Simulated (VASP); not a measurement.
Given:

```yaml
crystal:
  lattice:
    - [4.19647, 0.00000, 0.00000]
    - [0.00000, 4.19647, 0.00000]
    - [0.00000, 0.00000, 4.19647]
  atoms:
    - { symbol: Rb, position: [0.00000, 0.00000, 0.00000] }
    - { symbol: Br, position: [0.50000, 0.50000, 0.50000] }
```

All values below come from PBE GGA, VASP's PBE PAW potentials (set 64) (plane waves; VASP). Settings: 400 eV cut-off, Gaussian smearing of 0.050 eV, potentials Rb_sv Br.

**Question.** Give the energies of bands 6 to 11 at the high-symmetry points, in eV from the valence-band maximum.

**Answer.** 
| band | Γ | X | M | R |
|---|---|---|---|---|
| 6 | -0.15 | -1.59 | -0.99 | -1.22 |
| 7 | -0.15 | -0.20 | -0.99 | -1.22 |
| 8 | -0.15 | -0.20 | 0.00 | -1.22 |
| 9 | 3.92 | 6.87 | 5.29 | 8.06 |
| 10 | 5.63 | 6.87 | 6.17 | 8.06 |
| 11 | 5.63 | 7.36 | 7.92 | 8.06 |

The gap is indirect, 3.92 eV, from the valence maximum at M to the conduction minimum at Γ.

The structure comes from a computed database's RbBr entry (Pm-3m); how it stands against other phases isn't given here. It was relaxed first, which changed the volume by +5 %.
